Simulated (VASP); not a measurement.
A VASP calculation is set up with these files.

File KPOINTS:
```
Regular mesh
0
G
8 8 8
```

**POSCAR**
```
Al3Sc
1
    4.0447624088     0.0000000000     0.0000000000
    0.0000000000     4.1063577754     0.0000000000
    0.0000000000     0.0000000000     4.0447624088
Sc Al
1 3
Direct
  0.0000000000   0.0000000000   0.0000000000
  0.0000000000   0.5000000000   0.5000000000
  0.5000000000   0.0000000000   0.5000000000
  0.5000000000   0.5000000000   0.0000000000
```

INCAR:
```
ALGO  =  Normal   # blocked Davidson
LREAL  =  .FALSE.   # projection in real space or not
SIGMA  =  0.1   # width (eV)
ISIF  =  2   # forces and stress, cell fixed
NELM  =  100
LWAVE  =  .FALSE.
ISMEAR  =  1
LCHARG  =  .FALSE.
SYSTEM  =  Al3Sc
EDIFF  =  1E-7   # SCF stop (eV)
LASPH  =  .TRUE.
ENCUT  =  480
PREC  =  Accurate
LMAXMIX  =  4   # l cut-off of mixed one-centre charges
GGA  =  PE
```

POTCAR, in this order: Sc_sv Al (PBE.64 set). Program: vasp_std.

Translate this PBE calculation to Quantum ESPRESSO's pw.x.

One equivalent input (not run):
```
&CONTROL
  calculation = 'scf'
  pseudo_dir = './pseudo'
  outdir = './out'
  tprnfor = .true.
  tstress = .true.
/
&SYSTEM
  ibrav = 0
  nat = 4
  ntyp = 2
  ecutwfc = 78
  occupations = 'smearing'
  smearing = 'methfessel-paxton'
  degauss = 0.00735
  input_dft = 'pbe'
/
&ELECTRONS
  conv_thr = 7.3e-09
  electron_maxstep = 100
/
ATOMIC_SPECIES
  Sc 44.956 Sc.upf
  Al 26.982 Al.upf
CELL_PARAMETERS angstrom
     4.0447624    0.0000000    0.0000000
     0.0000000    4.1063578    0.0000000
     0.0000000    0.0000000    4.0447624
ATOMIC_POSITIONS crystal
  Sc   0.0000000  0.0000000  0.0000000
  Al   0.0000000  0.5000000  0.5000000
  Al   0.5000000  0.0000000  0.5000000
  Al   0.5000000  0.5000000  0.0000000
K_POINTS automatic
  8 8 8 0 0 0
```
What does not carry over: the potentials are each code's own (VASP's PAW set, PseudoDojo norm-conserving files in pw.x), so ENCUT and ecutwfc are chosen apart and not converted; conv_thr bounds pw.x's estimated SCF error, while EDIFF bounds the energy change between steps.

The compound is Al3Sc in the L1_2 structure. This cell was strained or had an atom moved on purpose.
